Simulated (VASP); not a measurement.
# YbSe (zincblende type) (F-43m) in VASP: notebook

YbSe (zincblende type) is run at these levels: LDA; tasks: single point.

Everything below comes from runs of VASP 6.6.1. Logs are shortened: lines on timing, memory, paths and dates and some standing lists are left out, and cuts for length are marked.

## Step 1: The cell of the first run

It takes space group F-43m (No. 216, cubic). Conventional cell: a = 5.348 Å, b = 5.348 Å, c = 5.348 Å, α = 90.00°, β = 90.00°, γ = 90.00°. Within 3.1 Å of Yb (site symmetry -43m) lie 4 Se at 2.32 Å. Se (site symmetry -43m) has 4 Yb at 2.32 Å within 3.1 Å.

## Step 2: Single point, LDA (19.12 Å³/atom)

INCAR reads:

```
SYSTEM = YbSe
PREC = Accurate ; ENCUT = 600
EDIFF = 1E-6 ; ISMEAR = -1
SIGMA = 0.05 ; LREAL = .False.
LASPH = .True. ; NELM = 200
ALGO = Normal ; ISIF = 2
LWAVE = .False. ; LCHARG = .False.
GGA = CA ; NBANDS = 22
GGA_COMPAT = .False. ; LMAXMIX = 6
```

KPOINTS reads:

```
Automatic mesh
0
Gamma
  11 11 11
  0 0 0
```

POSCAR reads:

```
YbSe
1.0
    0.0000000000      2.6739922464      2.6739922464
    2.6739922464      0.0000000000      2.6739922464
    2.6739922464      2.6739922464      0.0000000000
Yb Se
1 1
Direct
    0.0000000000      0.0000000000      0.0000000000
    0.2500000000      0.2500000000      0.2500000000
```

Potentials or basis: VASP PAW PBE potentials, release 64 (Yb, Se).

Launch:

```bash
$ cat potpaw_PBE.64/Yb/POTCAR potpaw_PBE.64/Se/POTCAR > POTCAR
$ mpirun -np 1 vasp_std > vasp.out
```

OUTCAR:

```text
SYSTEM = YbSe
   PREC = Accurate
   ENCUT = 600
   EDIFF = 1E-6
   ISMEAR = -1
   LREAL = .False.
   LASPH = .True.
   NELM = 200
   ISIF = 2
   GGA = CA

 ion  position               nearest neighbor table
   1  0.000  0.000  0.000-   2 2.32   2 2.32   2 2.32   2 2.32
   2  0.250  0.250  0.250-   1 2.32   1 2.32   1 2.32   1 2.32

  LATTYP: Found a face centered cubic cell.
 ALAT       =     5.3479844928

  Lattice vectors:

 A1 = (   0.0000000000,   2.6739922464,   2.6739922464)
 A2 = (   2.6739922464,   0.0000000000,   2.6739922464)
 A3 = (   2.6739922464,   2.6739922464,   0.0000000000)

Analysis of symmetry for initial positions (statically):
=====================================================================
 Subroutine PRICEL returns:
 Original cell was already a primitive cell.

 Routine SETGRP: Setting up the symmetry group for a
 face centered cubic supercell.

 Subroutine GETGRP returns: Found 24 space group operations
 (whereof 24 operations were pure point group operations)
 out of a pool of 48 trial point group operations.

The static configuration has the point symmetry T_d .

Analysis of symmetry for dynamics (positions and initial velocities):
=====================================================================
 Subroutine PRICEL returns:
 Original cell was already a primitive cell.

 Routine SETGRP: Setting up the symmetry group for a
 face centered cubic supercell.

 Subroutine GETGRP returns: Found 24 space group operations
 (whereof 24 operations were pure point group operations)
 out of a pool of 48 trial point group operations.

The dynamic configuration has the point symmetry T_d .

 Subroutine INISYM returns: Found 24 space group operations
 (whereof 24 operations are pure point group operations),
 and found     1 'primitive' translations

----------------------------------------------------------------------------------------

                                     Primitive cell

  volume of cell :      38.2393

  direct lattice vectors                    reciprocal lattice vectors
     0.000000000  2.673992246  2.673992246    -0.186986331  0.186986331  0.186986331
     2.673992246  0.000000000  2.673992246     0.186986331 -0.186986331  0.186986331
     2.673992246  2.673992246  0.000000000     0.186986331  0.186986331 -0.186986331

  length of vectors
[... 76 lines left out ...]
   ISPIN  =      1    spin polarized calculation?
   LNONCOLLINEAR =      F non collinear calculations
   LSORBIT =      F    spin-orbit coupling
   LASPH  =      T    aspherical Exc in radial PAW
   ENCUT  =  600.0 eV  44.10 Ry    6.64 a.u.   7.55  7.55  7.55*2*pi/ulx,y,z
   NELM   =    200;   NELMIN=  2; NELMDL= -5     # of ELM steps
   EDIFF  = 0.1E-05   stopping-criterion for ELM
   LREAL  =      F    real-space projection
   EDIFFG = 0.1E-04   stopping-criterion for IOM
   NSW    =      0    number of steps for IOM
   IBRION =     -1    ionic relax: 0-MD 1-quasi-New 2-CG
   NFREE  =      0    steps in history (QN), initial steepest desc. (CG)
   ISIF   =      2    stress and relaxation
   ISYM   =      2    0-nonsym 1-usesym 2-fastsym
   POTIM  = 0.5000    time-step for ionic-motion
   TEBEG  =    0.0;   TEEND  =   0.0 temperature during run
   PSTRESS=    0.0 pullay stress
   NELECT =      30.0000    total number of electrons
   NUPDOWN=      -1.0000    fix difference up-down
   EMIN   =  10.00;   EMAX   =-10.00  energy-range for DOS
   EFERMI =   0.00;   METHOD = LEGACY
   ISMEAR =    -1;   SIGMA  =   0.05  broadening in eV -4-tet -1-fermi 0-gaus
   EFERMI_NEDOS =   21; number of points for ismear=-14 and -15
   IALGO  =     38    algorithm
   IMIX   =      4    mixing-type and parameters
     AMIX     =   0.40;   BMIX     =  1.00
     AMIX_MAG =   1.60;   BMIX_MAG =  1.00
  volume/ion in A,a.u.               =      19.12       129.03
  Fermi-wavevector in a.u.,A,eV,Ry     =   1.509889  2.853277 31.018095  2.279766
  Thomas-Fermi vector in A             =   2.620152
   LORBIT       =      0    0 simple, 1 ext, 2 COOP (PROOUT), +10 PAW based schemes
   GGA     = CA    functional components
   LHFCALC =     F    Hartree Fock is set to
   AEXX    =    0.0000 exact exchange contribution
   IVDW    =     0    specifies the selected vdW correction
   LEPSILON=     F    determine dielectric tensor
   LRPA    =     F    only Hartree local field effects (RPA)
 non-spin polarized calculation
  energy-cutoff  :      600.00
  volume of cell :       38.24
 maximum number of plane-waves:      1303
   NGX = 15   NGY = 15   NGZ = 15

 number of electron      30.0000009 magnetization

 Free energy of the ion-electron system (eV)
  ---------------------------------------------------
  ext. energy  EPLUGINS =         0.00000000
  ---------------------------------------------------
  free energy    TOTEN  =        -8.33325734 eV

  energy without entropy =       -8.32125544  energy(sigma->0) =       -8.32725639

 E-fermi :   4.7453     XC(G=0): -11.6624

 val. band max:        4.7403454720   @ k =  -0.4545   0.4545   0.0000
 cond. band min:       4.7927439304   @ k =   0.3636   0.3636   0.0000
 fundamental gap:      0.0523984583
 Fermi energy:         4.7452606028

 k-point     1 :       0.0000    0.0000    0.0000
  band No.  band energies     occupation
      1     -46.1980      2.00000
      2     -18.8591      2.00000
      3     -18.8591      2.00000
      4     -18.8591      2.00000
      5     -10.1822      2.00000
      6       0.4313      2.00000
[... 589 lines left out ...]
     21      13.9069      0.00000
     22      15.2642      0.00000

 [... further k-points ...]

------------------------ aborting loop because EDIFF is reached ----------------------------------------

  FORCE on cell =-STRESS in cart. coord.  units (eV):
  Direction    XX          YY          ZZ          XY          YZ          ZX
  --------------------------------------------------------------------------------------
  -------------------------------------------------------------------------------------
  Total       14.6781389     14.6781389     14.6781389      0.0000000     -0.0000000     -0.0000000
  in kB      614.9943832    614.9943832    614.9943832      0.0000000     -0.0000000     -0.0000000
  external PRESSURE =     614.9943832 kB  Pullay stress =       0.0000000 kB

 VOLUME and BASIS-vectors are now :
 -----------------------------------------------------------------------------
  energy-cutoff  :      600.00
  volume of cell :       38.24
      direct lattice vectors                 reciprocal lattice vectors
     0.000000000  2.673992246  2.673992246    -0.186986331  0.186986331  0.186986331
     2.673992246  0.000000000  2.673992246     0.186986331 -0.186986331  0.186986331
     2.673992246  2.673992246  0.000000000     0.186986331  0.186986331 -0.186986331

 POSITION                                       TOTAL-FORCE (eV/Angst)
 -----------------------------------------------------------------------------------
      0.00000      0.00000      0.00000        -0.000000     -0.000000     -0.000000
      1.33700      1.33700      1.33700         0.000000      0.000000      0.000000
 -----------------------------------------------------------------------------------
    total drift:                                0.000001      0.000001      0.000001

  FREE ENERGIE OF THE ION-ELECTRON SYSTEM (eV)
  ---------------------------------------------------
  free  energy   TOTEN  =        -8.3332573449 eV

  energy  without entropy=       -8.3212554419  energy(sigma->0) =       -8.32725639
```

OSZICAR:

```text
N       E                     dE             d eps       ncg     rms          rms(c)
DAV:   1     0.187921788282E+03    0.18792E+03   -0.11835E+04  3492   0.101E+04
DAV:   2     0.187521888146E+02   -0.16917E+03   -0.15752E+03  3266   0.848E+02
DAV:   3    -0.469344096584E+01   -0.23446E+02   -0.22635E+02  3392   0.149E+02
[... 29 lines left out ...]
DAV:  33    -0.833326193363E+01    0.11922E-03   -0.49226E-04  3552   0.628E-01    0.314E-01
DAV:  34    -0.833325695131E+01    0.49823E-05   -0.52678E-05  4072   0.129E-01    0.240E-01
DAV:  35    -0.833326108637E+01   -0.41351E-05   -0.34994E-05  4076   0.163E-01    0.151E-01
DAV:  36    -0.833325689190E+01    0.41945E-05   -0.30364E-05  3298   0.155E-01    0.162E-01
DAV:  37    -0.833325734487E+01   -0.45297E-06   -0.27671E-06  2364   0.296E-02
   1 F= -.83332573E+01 E0= -.83272564E+01  d E =-.120019E-01
```

Wall time 3.8 min (1 thread of Intel Xeon (Emerald Rapids), shared host); peak memory 0.21 GiB.

Results:

- Free energy: -8.3333 eV
- Pressure: 61.5 GPa
- Band gap on the k mesh: 0.09 eV

Caveat: the cell stands under pressure; the smearing spreads over this small gap; the PAW data sets were made with another functional, which shifts forces and pressure a little; spin-orbit coupling is left out, which moves the levels of the heavy elements; an odd mesh through Γ misses points on the zone boundary, where band edges can lie.

## Step 3: Single point, LDA (16.57 Å³/atom)

This run uses another cell than the first one, of 16.57 Å³/atom.

INCAR reads:

```
PREC = Accurate
ENCUT = 600
EDIFF = 1E-6
ISMEAR = -1
SIGMA = 0.05
LREAL = F
LASPH = T
NELM = 200
ALGO = Normal
ISIF = 2
LWAVE = F
LCHARG = T
GGA = CA
LELF = T
LVHAR = T
NBANDS = 22
GGA_COMPAT = F
LMAXMIX = 6
```

KPOINTS reads:

```
regular mesh
0
Gamma
  11 11 11
```

POSCAR reads:

```
YbSe
1.0
    0.0000000000      2.5494363559      2.5494363559
    2.5494363559      0.0000000000      2.5494363559
    2.5494363559      2.5494363559      0.0000000000
Yb Se
1 1
Direct
    0.0000000000      0.0000000000      0.0000000000
    0.2500000000      0.2500000000      0.2500000000
```

Potentials or basis: VASP PAW PBE potentials, release 64 (Yb, Se).

Launch:

```bash
$ cat potpaw_PBE.64/Yb/POTCAR potpaw_PBE.64/Se/POTCAR > POTCAR
$ mpirun -np 1 vasp_std > vasp.out
```

Run time: 2.7 min. Hardware: 1 thread of Intel Xeon 8481C, shared host; peak memory 0.21 GiB.

Results (log left out):

```
Free energy            : -5.7499 eV
Pressure               : 104.4 GPa
Band gap on the k mesh : zero (bands 15 and 16 overlap by 0.01 eV)
```

Levels at points of the mesh, in eV from the Fermi level:
```
           k point  band 12  band 13  band 14  band 15  band 16  band 17  band 18  band 19
(0.00, 0.00, 0.00)    -0.57    -0.50    -0.50    -0.50     3.21     3.21     3.33     8.53
```

Caveat: the cell stands under pressure; the PAW data sets were made with another functional, which shifts forces and pressure a little; spin-orbit coupling is left out, which moves the levels of the heavy elements.

## Step 4: Single point, LDA

This run uses another cell than the first one, of 14.34 Å³/atom.

INCAR reads:

```
SYSTEM = YbSe
PREC = Accurate
ENCUT = 600
EDIFF = 1E-6
ISMEAR = -1
SIGMA = 0.05
LREAL = .False.
LASPH = .True.
NELM = 200
ALGO = Normal
ISIF = 2
LWAVE = .False.
LCHARG = .False.
GGA = CA
NBANDS = 22
GGA_COMPAT = .False.
LMAXMIX = 6
```

KPOINTS reads:

```
regular mesh
0
Gamma
  11 11 11
  0 0 0
```

POSCAR reads:

```
YbSe
1.0
    0.0000000000      2.4294831880      2.4294831880
    2.4294831880      0.0000000000      2.4294831880
    2.4294831880      2.4294831880      0.0000000000
Yb Se
1 1
Direct
    0.0000000000      0.0000000000      0.0000000000
    0.2500000000      0.2500000000      0.2500000000
```

Launch:

```bash
$ cat potpaw_PBE.64/Yb/POTCAR potpaw_PBE.64/Se/POTCAR > POTCAR
$ mpirun -np 1 vasp_std > vasp.out
```

It took 1.9 min on 1 thread of Intel Xeon 8481C, shared host; peak memory 0.19 GiB.

Results (log left out):

```
Free energy            : -2.0316 eV
Pressure               : 167.5 GPa
Band gap on the k mesh : zero (bands 15 and 16 overlap by 0.32 eV)
```

Levels at points of the mesh, in eV from the Fermi level:
```
           k point  band 12  band 13  band 14  band 15  band 16  band 17  band 18  band 19
(0.00, 0.00, 0.00)    -0.95    -0.87    -0.87    -0.87     3.09     3.09     4.15     9.08
```

Caveat: the cell stands under pressure; the PAW data sets were made with another functional, which shifts forces and pressure a little; spin-orbit coupling is left out, which moves the levels of the heavy elements. With open d or f shells a metallic result of LDA can be an artefact of self-interaction; +U or a hybrid may open a gap.

## Step 5: Single point, LDA (29.32 Å³/atom)

This run uses another cell than the first one, of 29.32 Å³/atom.

INCAR reads:

```
SYSTEM = YbSe
ALGO = Normal
EDIFF = 1E-6
ENCUT = 600
GGA = CA
GGA_COMPAT = .False.
ISIF = 2
ISMEAR = -1
LASPH = .True.
LCHARG = .False.
LMAXMIX = 6
LREAL = .False.
LWAVE = .False.
NBANDS = 22
NELM = 200
PREC = Accurate
SIGMA = 0.05
```

KPOINTS reads:

```
k-points
0
Gamma
  11 11 11
  0 0 0
```

POSCAR reads:

```
YbSe
1.0
    0.0000000000      3.0834648541      3.0834648541
    3.0834648541      0.0000000000      3.0834648541
    3.0834648541      3.0834648541      0.0000000000
Yb Se
1 1
Direct
    0.0000000000      0.0000000000      0.0000000000
    0.2500000000      0.2500000000      0.2500000000
```

Launch:

```bash
$ cat potpaw_PBE.64/Yb/POTCAR potpaw_PBE.64/Se/POTCAR > POTCAR
$ mpirun -np 1 vasp_std > vasp.out
```

Run time: 5.9 min. Hardware: 1 thread of Intel Xeon (Emerald Rapids), shared host; peak memory 0.25 GiB.

It converged, with:

```
Free energy            : -11.4484 eV
Pressure               : 4.8 GPa
Band gap on the k mesh : 0.27 eV (least direct gap 0.28 eV)
```

Levels at points of the mesh, in eV from the valence-band top:
```
           k point  band 12  band 13  band 14  band 15  band 16  band 17  band 18  band 19
(0.00, 0.00, 0.00)    -0.07    -0.05    -0.05    -0.05     0.63     2.90     2.90     6.06
```

Caveat: the cell stands under pressure; the PAW data sets were made with another functional, which shifts forces and pressure a little; spin-orbit coupling is left out, which moves the levels of the heavy elements; an odd mesh through Γ misses points on the zone boundary, where band edges can lie.

## Step 6: Overview

```csv
cell,gap on the mesh (eV),pressure (GPa)
"a = 3.782 Å, angles 60.0°, 2 atoms",0.09,61.5
"a = 3.605 Å, angles 60.0°, 2 atoms",none,104.4
"a = 3.436 Å, angles 60.0°, 2 atoms",none,167.5
"a = 4.361 Å, angles 60.0°, 2 atoms",0.27,4.8
```

Alike in all rows: task single point; level LDA; potentials or basis VASP PAW PBE potentials, release 64 (Yb, Se); no spin polarisation; k mesh 11 × 11 × 11; cutoff (eV) 600; smearing fermi-dirac 0.05 eV.

Caveats: the cell stands under pressure; the PAW data sets were made with another functional, which shifts forces and pressure a little; spin-orbit coupling is left out, which moves the levels of the heavy elements; an odd mesh through Γ misses points on the zone boundary, where band edges can lie (at least some runs); the smearing spreads over this small gap (at least some runs).

Total energies depend on the potentials used, so only differences within one code and one set of settings carry meaning.

The gap in the log of VASP goes by the Fermi energy; the results here count the filled bands.